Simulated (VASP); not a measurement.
A convergence study with VASP on CoGa (CsCl type): a few settings are varied, all else stays as given below, so the limit is that of these other settings. The cell's lengths are 1 % over those of the tabulated start and one atom is moved, so it is off equilibrium.

```
CoGa
1.0
    2.90880     0.00000     0.00000
    0.00000     2.90880     0.00000
    0.00000     0.00000     2.90880
Ga Co
1 1
Cartesian
  1.45440   1.45440   1.45440
  0.06060   0.00000   0.00000
```

All values below come from PBE GGA, VASP's PBE PAW potentials (set 64) (plane waves; VASP). The last row used: 550 eV cut-off, 10×10×10 Γ-centred mesh, first-order Methfessel-Paxton smearing of 0.10 eV, potentials Ga_d Co.

| setting | E (eV/atom) | pressure (GPa) | largest force (eV/Å) | electronic steps |
|---|---|---|---|---|
| ALGO = Normal, EDIFF = 1E-2 | -5.2291 | 5.17 | 0.318 | 9 |
| ALGO = Normal, EDIFF = 1E-3 | -5.2290 | -3.49 | 0.324 | 10 |
| ALGO = Normal, EDIFF = 1E-4 | -5.2290 | -4.26 | 0.325 | 11 |
| ALGO = Normal, EDIFF = 1E-5 | -5.2290 | -4.30 | 0.324 | 12 |
| ALGO = Normal, EDIFF = 1E-6 | -5.2290 | -4.30 | 0.324 | 12 |
| ALGO = Normal, EDIFF = 1E-7 | -5.2290 | -4.27 | 0.324 | 13 |
| ALGO = Normal, EDIFF = 1E-8 | -5.2290 | -4.29 | 0.324 | 16 |
| ALGO = Normal, EDIFF = 1E-9 | -5.2290 | -4.30 | 0.324 | 17 |
| ALGO = Fast, EDIFF = 1E-2 | -5.2288 | -2.75 | 0.315 | 9 |
| ALGO = Fast, EDIFF = 1E-3 | -5.2290 | -2.67 | 0.325 | 10 |
| ALGO = Fast, EDIFF = 1E-4 | -5.2290 | -5.48 | 0.328 | 11 |
| ALGO = Fast, EDIFF = 1E-5 | -5.2290 | -4.22 | 0.326 | 13 |
| ALGO = Fast, EDIFF = 1E-6 | -5.2290 | -4.70 | 0.325 | 17 |
| ALGO = Fast, EDIFF = 1E-7 | -5.2290 | -4.79 | 0.324 | 18 |
| ALGO = Fast, EDIFF = 1E-8 | -5.2290 | -4.30 | 0.324 | 24 |
| ALGO = Fast, EDIFF = 1E-9 | -5.2290 | -4.30 | 0.324 | 25 |
| ALGO = All, EDIFF = 1E-3 | -5.2289 | -4.56 | 0.336 | 12 |
| ALGO = All, EDIFF = 1E-4 | -5.2290 | -4.63 | 0.325 | 14 |
| ALGO = All, EDIFF = 1E-5 | -5.2290 | -4.18 | 0.325 | 16 |
| ALGO = All, EDIFF = 1E-6 | -5.2290 | -4.29 | 0.324 | 20 |
| ALGO = All, EDIFF = 1E-7 | -5.2290 | -4.31 | 0.324 | 22 |
| ALGO = All, EDIFF = 1E-8 | -5.2290 | -4.29 | 0.324 | 26 |
| ALGO = All, EDIFF = 1E-9 | -5.2290 | -4.30 | 0.324 | 32 |

Left out are rungs that failed or repeat a setting and relaxations that didn't move; long series are thinned to 24 rows.

The compound is CoGa in the CsCl type structure. The cell was not relaxed at this level, it is distorted from the ideal structure. The run is not spin-polarised, so no magnetic state was tried.
